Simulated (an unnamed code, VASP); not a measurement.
**ScSiRh3: VASP beside the unnamed code**

```
Sc Rh Si
1.0
     4.32441    0.00000    0.00000
     0.00000    4.32441    0.00000
     0.00000    0.00000    4.32441
Sc Rh Si
1 3 1
Direct
  0.00000 0.00000 0.00000
  0.00000 0.50000 0.50000
  0.50000 0.00000 0.50000
  0.50000 0.50000 0.00000
  0.50000 0.50000 0.50000
```

The cell was built by a generator and needn't be a form met in nature.

Alike in both runs: task single point; functional PBE; k mesh 4 × 4 × 4; no spin polarisation.

|  | VASP | unnamed code |
| --- | --- | --- |
| version | VASP 6.6.1 | unnamed code |
| potentials or method | VASP PAW PBE potentials, release 64 (Sc_sv, Rh_pv, Si) | PAW plane waves |
| plane-wave cutoff (eV) | 520 | 420 |
| occupations | methfessel-paxton of order 1, width 0.2118 eV | cold, width 0.2118 eV |
| valence electrons in the cell | 60 | 66 |

```csv
,VASP,unnamed code,unnamed code less VASP
gap on the k mesh at the Fermi level (eV),none,none,-
pressure (GPa),8.8,8.5,-0.29
```

A gap of «none» marks a metal or a gap that the smearing closes. The two sets of potentials don't hold the same shells in valence.

Caveats: the k mesh is coarse (spacing up to 0.36 Å⁻¹), so the values aren't converged.

Cost of the runs:

- unnamed code: 11 s of wall time on 1 thread of an Arm Neoverse V2, started by `dft run input.yaml --threads 1 --pin off --max-ram 2560MiB --backend cpu --events-out ev --progress --plain --runs-dir out`.

Each time is that of a single run on a shared host, so it is rough. A run may also have computed things that aren't shown. The unnamed code was a development build. These times show the scale of the cost.
